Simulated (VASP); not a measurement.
Magnetocrystalline anisotropy of MnAs (space group P6_3/mmc) from spin-orbit runs on the fixed collinear density, with SAXIS along Cartesian [0 0 1] and [1 0 0].

Consider the following.

```xyz
4
Lattice="3.6467 0.0000 0.0000 -1.8233 3.1581 0.0000 0.0000 0.0000 5.4910" Properties=species:S:1:pos:R:3 pbc="T T T"
Mn     0.0000     0.0000     0.0000
Mn     0.0000     0.0000     2.7455
As     1.8233     1.0527     4.1183
As     0.0000     2.1054     1.3728
```

Method: PBE GGA with spin-orbit coupling, VASP's PBE PAW potentials (set 64) (plane waves; VASP). Settings: 400 eV cut-off, 11×11×6 Γ-centred mesh, tetrahedra with Blöchl corrections, potentials Mn_pv As.

Such energies are good to about 0.2 meV per cell.

### Question
Which of the two axes is easier, and by how much?

### Answer
[1 0 0] is easier, by 0.5 meV per cell.

The structure comes from a computed database's MnAs entry (P6_3/mmc); how it stands against other phases isn't given here. It was relaxed first, which changed the volume by -9 %.
